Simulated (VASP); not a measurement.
# Si (R-3m) in VASP: settings compared

Aim: see how the results for Si move with the level of theory and the settings. Levels: PBE, r2SCAN, HSE06. Tasks: single point.

All numbers are computed with VASP 6.6.1; they aren't measurements. Logs are shortened: lines on timing, memory, paths and dates and some standing lists are left out, and cuts for length are marked.

**1. The cell of the first run**

The structure is trigonal, space group R-3m (No. 166). The conventional cell has a = 4.033 Å, b = 4.033 Å, c = 9.270 Å, α = 90.00°, β = 90.00°, γ = 120.00°. Within 3.1 Å of Si (site symmetry 3m) lie 4 Si at 2.36 to 2.44 Å.

**2. Single point, PBE (epitaxial 111 strain +4.8%)**

INCAR

```
PREC = Accurate
ENCUT = 520
EDIFF = 1E-6
ISMEAR = -1
SIGMA = 0.02
LREAL = F
LASPH = T
NELM = 60
ALGO = Normal
ISIF = 2
LWAVE = F
LCHARG = T
GGA = PE
LELF = T
LVHAR = T
NBANDS = 11
```

KPOINTS

```
regular mesh
0
Gamma
  8 8 8
```

POSCAR

```
Si
1.0
   -0.1171996327      2.7344921229      2.7344921229
    2.7344921229     -0.1171996327      2.7344921229
    2.7344921229      2.7344921229     -0.1171996327
Si
2
Direct
   -0.0023604143     -0.0023604143     -0.0023604143
    0.2523604143      0.2523604143      0.2523604143
```

Potentials or basis: VASP PAW PBE potentials, release 64 (Si).

Run with:

```
> cat potpaw_PBE.64/Si/POTCAR > POTCAR
> mpirun -np 1 vasp_std > vasp.out
```

OUTCAR:

```text
PREC = Accurate
   ENCUT = 520
   EDIFF = 1E-6
   ISMEAR = -1
   LREAL = F
   LASPH = T
   NELM = 60
   ISIF = 2
   GGA = PE

 ion  position               nearest neighbor table
   1  0.998  0.998  0.998-   2 2.36   2 2.44   2 2.44   2 2.44
   2  0.252  0.252  0.252-   1 2.36   1 2.44   1 2.44   1 2.44

  LATTYP: Found a trigonal (rhomboedric) cell.
 ALAT       =     3.8689313892
 COS(alpha) =     0.4567207675

  Lattice vectors:

 A1 = (  -0.1171996327,   2.7344921229,   2.7344921229)
 A2 = (   2.7344921229,  -0.1171996327,   2.7344921229)
 A3 = (   2.7344921229,   2.7344921229,  -0.1171996327)

Analysis of symmetry for initial positions (statically):
=====================================================================
 Subroutine PRICEL returns:
 Original cell was already a primitive cell.

 Routine SETGRP: Setting up the symmetry group for a
 trigonal (rhombohedral) supercell.

 Subroutine GETGRP returns: Found 12 space group operations
 (whereof  6 operations were pure point group operations)
 out of a pool of 12 trial point group operations.

The static configuration has the point symmetry C_3v.
 The point group associated with its full space group is D_3d.

Analysis of symmetry for dynamics (positions and initial velocities):
=====================================================================
 Subroutine PRICEL returns:
 Original cell was already a primitive cell.

 Routine SETGRP: Setting up the symmetry group for a
 trigonal (rhombohedral) supercell.

 Subroutine GETGRP returns: Found 12 space group operations
 (whereof  6 operations were pure point group operations)
 out of a pool of 12 trial point group operations.

The dynamic configuration has the point symmetry C_3v.
 The point group associated with its full space group is D_3d.

 Subroutine INISYM returns: Found 12 space group operations
 (whereof  6 operations are pure point group operations),
 and found     1 'primitive' translations

----------------------------------------------------------------------------------------

                                     Primitive cell

  volume of cell :      43.5215

  direct lattice vectors                    reciprocal lattice vectors
    -0.117199633  2.734492123  2.734492123    -0.171494838  0.179174198  0.179174198
     2.734492123 -0.117199633  2.734492123     0.179174198 -0.171494838  0.179174198
     2.734492123  2.734492123 -0.117199633     0.179174198  0.179174198 -0.171494838

  length of vectors
     3.868931389  3.868931389  3.868931389     0.305969388  0.305969388  0.305969388

  position of ions in fractional coordinates (direct lattice)
     0.997639586  0.997639586  0.997639586
     0.252360414  0.252360414  0.252360414

  ion indices of the primitive-cell ions
   primitive index   ion index
                 1           1
                 2           2

----------------------------------------------------------------------------------------

 KPOINTS: regular mesh

Automatic generation of k-mesh.
 Grid dimensions read from file:
 generate k-points for:    8    8    8

 Generating k-lattice:

  Cartesian coordinates                     Fractional coordinates (reciprocal lattice)
    -0.021436855  0.022396775  0.022396775     0.125000000  0.000000000 -0.000000000
     0.022396775 -0.021436855  0.022396775     0.000000000  0.125000000 -0.000000000
     0.022396775  0.022396775 -0.021436855     0.000000000  0.000000000  0.125000000

  Length of vectors
     0.038246173  0.038246173  0.038246173

  Shift w.r.t. Gamma in fractional coordinates (k-lattice)
     0.000000000  0.000000000  0.000000000

 Subroutine IBZKPT returns following result:
 ===========================================

 Found     65 irreducible k-points:

 Following reciprocal coordinates:
            Coordinates               Weight
  0.000000  0.000000  0.000000      1.000000
  0.125000  0.000000  0.000000      6.000000
  0.250000  0.000000  0.000000      6.000000
  0.375000  0.000000  0.000000      6.000000
  0.500000  0.000000  0.000000      3.000000
  0.125000  0.125000  0.000000      6.000000
[... 16 lines left out ...]
  0.250000  0.125000  0.125000      6.000000
  0.375000  0.125000  0.125000      6.000000
 [... further k-points ...]
   k-points           NKPTS =     65   k-points in BZ     NKDIM =     65   number of bands    NBANDS=     11
   number of dos      NEDOS =    301   number of ions     NIONS =      2
   total plane-waves  NPLWV =  27000
   dimension x,y,z NGX =    30 NGY =   30 NGZ =   30
   dimension x,y,z NGXF=    60 NGYF=   60 NGZF=   60
   ions per type =               2
   NGX,Y,Z   is equivalent  to a cutoff of  12.89, 12.89, 12.89 a.u.
   NGXF,Y,Z  is equivalent  to a cutoff of  25.78, 25.78, 25.78 a.u.
 SYSTEM =  unknown system
   PREC   = accura    normal or accurate (medium, high low for compatibility)
   ISTART =      0    job   : 0-new  1-cont  2-samecut
   ICHARG =      2    charge: 1-file 2-atom 10-const
   ISPIN  =      1    spin polarized calculation?
   LNONCOLLINEAR =      F non collinear calculations
   LSORBIT =      F    spin-orbit coupling
   LASPH  =      T    aspherical Exc in radial PAW
   ENCUT  =  520.0 eV  38.22 Ry    6.18 a.u.   7.19  7.19  7.19*2*pi/ulx,y,z
   NELM   =     60;   NELMIN=  2; NELMDL= -5     # of ELM steps
   EDIFF  = 0.1E-05   stopping-criterion for ELM
   LREAL  =      F    real-space projection
   EDIFFG = 0.1E-04   stopping-criterion for IOM
   NSW    =      0    number of steps for IOM
   IBRION =     -1    ionic relax: 0-MD 1-quasi-New 2-CG
   NFREE  =      0    steps in history (QN), initial steepest desc. (CG)
   ISIF   =      2    stress and relaxation
   ISYM   =      2    0-nonsym 1-usesym 2-fastsym
   POTIM  = 0.5000    time-step for ionic-motion
   TEBEG  =    0.0;   TEEND  =   0.0 temperature during run
   PSTRESS=    0.0 pullay stress
   NELECT =       8.0000    total number of electrons
   NUPDOWN=      -1.0000    fix difference up-down
   EMIN   =  10.00;   EMAX   =-10.00  energy-range for DOS
   EFERMI =   0.00;   METHOD = LEGACY
   ISMEAR =    -1;   SIGMA  =   0.02  broadening in eV -4-tet -1-fermi 0-gaus
   EFERMI_NEDOS =   21; number of points for ismear=-14 and -15
   IALGO  =     38    algorithm
   IMIX   =      4    mixing-type and parameters
     AMIX     =   0.40;   BMIX     =  1.00
     AMIX_MAG =   1.60;   BMIX_MAG =  1.00
  volume/ion in A,a.u.               =      21.76       146.85
  Fermi-wavevector in a.u.,A,eV,Ry     =   0.930830  1.759013 11.788685  0.866444
  Thomas-Fermi vector in A             =   2.057259
   LORBIT       =      0    0 simple, 1 ext, 2 COOP (PROOUT), +10 PAW based schemes
   GGA     = PE    functional components
   LHFCALC =     F    Hartree Fock is set to
   AEXX    =    0.0000 exact exchange contribution
   IVDW    =     0    specifies the selected vdW correction
   LEPSILON=     F    determine dielectric tensor
   LRPA    =     F    only Hartree local field effects (RPA)
 non-spin polarized calculation
  energy-cutoff  :      520.00
  volume of cell :       43.52
 maximum number of plane-waves:      1190
 NGX is ok and might be reduce to    30
   NGX = 15   NGY = 15   NGZ = 15

 number of electron       8.0000000 magnetization

 Free energy of the ion-electron system (eV)
  ---------------------------------------------------
  ext. energy  EPLUGINS =         0.00000000
  ---------------------------------------------------
  free energy    TOTEN  =       -10.75416465 eV

  energy without entropy =      -10.75416380  energy(sigma->0) =      -10.75416423

 E-fermi :   5.4264     XC(G=0):  -9.0883

 val. band max:        5.2779159902   @ k =   0.0000   0.0000   0.0000
 cond. band min:       5.5974888220   @ k =   0.5000   0.5000   0.0000
 fundamental gap:      0.3195728318
 Fermi energy:         5.4264261626

 k-point     1 :       0.0000    0.0000    0.0000
  band No.  band energies     occupation
      1      -6.3892      2.00000
      2       4.8931      2.00000
      3       4.8931      2.00000
      4       5.2779      1.99881
      5       6.9810      0.00000
      6       7.3295      0.00000
      7       7.3295      0.00000
      8       8.5099      0.00000
      9      12.7107      0.00000
     10      12.7189      0.00000
     11      12.7189      0.00000

 k-point     2 :       0.1250    0.0000    0.0000
  band No.  band energies     occupation
      1      -6.2057      2.00000
      2       3.3019      2.00000
      3       4.6660      2.00000
      4       4.9665      2.00000
      5       7.2040      0.00000
      6       7.7013      0.00000
      7       8.2173      0.00000
      8       9.1841      0.00000
      9      12.2138      0.00000
     10      12.3784      0.00000
     11      13.4140      0.00000

 k-point     3 :       0.2500    0.0000    0.0000
  band No.  band energies     occupation
      1      -5.6734      2.00000
      2       1.1247      2.00000
      3       4.2867      2.00000
      4       4.5181      2.00000
      5       6.8977      0.00000
      6       8.2541      0.00000
      7       8.7326      0.00000
      8      11.1406      0.00000
      9      11.9785      0.00000
     10      12.6227      0.00000
     11      13.8534      0.00000

 k-point     4 :       0.3750    0.0000    0.0000
  band No.  band energies     occupation
      1      -4.8900      2.00000
      2      -0.7091      2.00000
      3       4.0216      2.00000
      4       4.2041      2.00000
      5       6.5699      0.00000
      6       8.3437      0.00000
      7       8.7728      0.00000
      8      12.6001      0.00000
      9      13.0131      0.00000
     10      13.5142      0.00000
     11      14.5485      0.00000

 k-point     5 :       0.5000    0.0000    0.0000
  band No.  band energies     occupation
      1      -4.3595      2.00000
      2      -1.5966      2.00000
      3       3.9311      2.00000
      4       4.0958      2.00000
      5       6.4465      0.00000
      6       8.2826      0.00000
      7       8.7099      0.00000
      8      12.7478      0.00000
      9      14.8701      0.00000
     10      15.0718      0.00000
     11      15.1761      0.00000
[... 211 lines left out ...]
 k-point    21 :       0.5000    0.5000    0.0000
  band No.  band energies     occupation
      1      -2.6345      2.00000
      2      -2.4302      2.00000
      3       2.1504      2.00000
      4       2.6426      2.00000
      5       5.5975      0.00039
      6       6.1738      0.00000
      7      14.0793      0.00000
      8      14.4284      0.00000
      9      15.5454      0.00000
     10      15.6490      0.00000
     11      17.1360      0.00000

 k-point    22 :       0.1250    0.1250    0.1250
  band No.  band energies     occupation
      1      -6.1790      2.00000
      2       3.8182      2.00000
      3       4.5680      2.00000
      4       4.5680      2.00000
      5       6.8089      0.00000
      6       7.8019      0.00000
      7       7.8019      0.00000
      8       9.5630      0.00000
      9      12.1403      0.00000
     10      12.1403      0.00000
     11      13.6543      0.00000

 k-point    23 :       0.2500    0.1250    0.1250
  band No.  band energies     occupation
      1      -5.8599      2.00000
      2       2.3663      2.00000
      3       3.7059      2.00000
      4       4.6266      2.00000
      5       7.3516      0.00000
      6       7.8888      0.00000
      7       8.2241      0.00000
      8      10.2784      0.00000
      9      11.2373      0.00000
     10      12.9482      0.00000
     11      14.6210      0.00000

 k-point    24 :       0.3750    0.1250    0.1250
  band No.  band energies     occupation
      1      -5.2139      2.00000
      2       0.4160      2.00000
      3       3.1770      2.00000
      4       4.2495      2.00000
      5       7.4013      0.00000
      6       8.4723      0.00000
      7       8.8278      0.00000
      8      10.5872      0.00000
      9      11.1856      0.00000
     10      14.9515      0.00000
     11      15.1741      0.00000

 [... further k-points ...]
[... 5 lines left out ...]
  --------------------------------------------------------------------------------------
  -------------------------------------------------------------------------------------
  Total       -1.2920046     -1.2920046     -1.2920046      0.7883558      0.7883558      0.7883558
  in kB      -47.5631765    -47.5631765    -47.5631765     29.0221165     29.0221165     29.0221165
  external PRESSURE =     -47.5631765 kB  Pullay stress =       0.0000000 kB

 VOLUME and BASIS-vectors are now :
 -----------------------------------------------------------------------------
  energy-cutoff  :      520.00
  volume of cell :       43.52
      direct lattice vectors                 reciprocal lattice vectors
    -0.117199633  2.734492123  2.734492123    -0.171494838  0.179174198  0.179174198
     2.734492123 -0.117199633  2.734492123     0.179174198 -0.171494838  0.179174198
     2.734492123  2.734492123 -0.117199633     0.179174198  0.179174198 -0.171494838

 POSITION                                       TOTAL-FORCE (eV/Angst)
 -----------------------------------------------------------------------------------
      5.33915      5.33915      5.33915        -0.017725     -0.017725     -0.017725
      1.35058      1.35058      1.35058         0.017725      0.017725      0.017725
 -----------------------------------------------------------------------------------
    total drift:                               -0.000000     -0.000000     -0.000000

  FREE ENERGIE OF THE ION-ELECTRON SYSTEM (eV)
  ---------------------------------------------------
  free  energy   TOTEN  =       -10.7541646465 eV

  energy  without entropy=      -10.7541638047  energy(sigma->0) =      -10.75416423
```

It took 22 s on 1 thread of Intel Xeon Platinum 8488C (Sapphire Rapids), shared host; peak memory 0.17 GiB.

What came out:

- Free energy: -10.7542 eV
- Pressure: -4.8 GPa
- Largest force: 0.031 eV/Å
- Band gap on the k mesh: 0.32 eV (least direct gap 1.70 eV)

Forces on the atoms (eV/Å):
```
Si  -0.018 -0.018 -0.018
Si   0.018  0.018  0.018
```

Levels at points of the mesh, in eV from the valence-band top:
| k point | band 2 | band 3 | band 4 | band 5 | band 6 | band 7 |
| --- | --- | --- | --- | --- | --- | --- |
| (0.00, 0.00, 0.00) | -0.38 | -0.38 | 0.00 | 1.70 | 2.05 | 2.05 |
| (0.50, 0.00, 0.00) | -6.87 | -1.35 | -1.18 | 1.17 | 3.00 | 3.43 |
| (0.50, 0.50, 0.00) | -7.71 | -3.13 | -2.64 | 0.32 | 0.90 | 8.80 |
| (0.50, 0.50, 0.50) | -6.80 | -1.68 | -1.68 | 0.38 | 2.86 | 2.86 |

Caveat: the cell differs from its parent crystal (epitaxial 111 strain +4.8%).

**3. Single point, r2SCAN (epitaxial 111 strain +4.8%)**

POSCAR is that of step 2.

INCAR.step1

```
PREC = Accurate ; ENCUT = 520
ISMEAR = 0 ; SIGMA = 0.01
LREAL = F ; LASPH = T
NELM = 100 ; NBANDS = 11
GGA = PE ; ALGO = Normal
EDIFF = 1E-4 ; LWAVE = T
LCHARG = F
```

INCAR.step2

```
PREC = Accurate ; ENCUT = 520
EDIFF = 1E-6 ; ISMEAR = 0
SIGMA = 0.01 ; LREAL = F
LASPH = T ; NELM = 100
ALGO = Normal ; ISIF = 2
LWAVE = F ; LCHARG = F
METAGGA = R2SCAN ; LMIXTAU = T
NBANDS = 11 ; ISTART = 1
```

KPOINTS

```
Automatic mesh
0
Gamma
  8 8 8
```

Potentials or basis: VASP PAW PBE potentials, release 64 (Si).

Run with:

```
> cat potpaw_PBE.64/Si/POTCAR > POTCAR
> cp INCAR.step1 INCAR
> mpirun -np 1 vasp_std > vasp.out
> cp INCAR.step2 INCAR
> mpirun -np 1 vasp_std > vasp.out
```

Wall time 68 s (1 thread of Intel Xeon Platinum 8488C (Sapphire Rapids), shared host); peak memory 0.17 GiB.

Results (log left out):

| Property | Result |
| --- | --- |
| Free energy | -17.4227 eV |
| Pressure | -6.3 GPa |
| Largest force | 0.004 eV/Å |
| Band gap on the k mesh | 0.49 eV (least direct gap 2.06 eV) |

Forces in eV/Å, atoms in the order of the input:
```
Si   0.002  0.002  0.002
Si  -0.002 -0.002 -0.002
```

Stress tensor (GPa, compression positive):
```
-6.35  3.08  3.08
 3.08 -6.35  3.08
 3.08  3.08 -6.35
```

Levels at points of the mesh, in eV from the valence-band top:
```
           k point  band 2  band 3  band 4  band 5  band 6  band 7
(0.00, 0.00, 0.00)   -0.41   -0.41    0.00    2.06    2.22    2.22
(0.50, 0.00, 0.00)   -7.18   -1.43   -1.26    1.48    3.24    3.68
(0.50, 0.50, 0.00)   -8.05   -3.30   -2.79    0.49    1.11    9.48
(0.50, 0.50, 0.50)   -7.10   -1.78   -1.78    0.64    3.08    3.08
```

Caveat: the cell differs from its parent crystal (epitaxial 111 strain +4.8%); the PAW data sets were made with another functional, which shifts forces and pressure a little. A k mesh can miss the band edges.

[end of part 1 of 2]
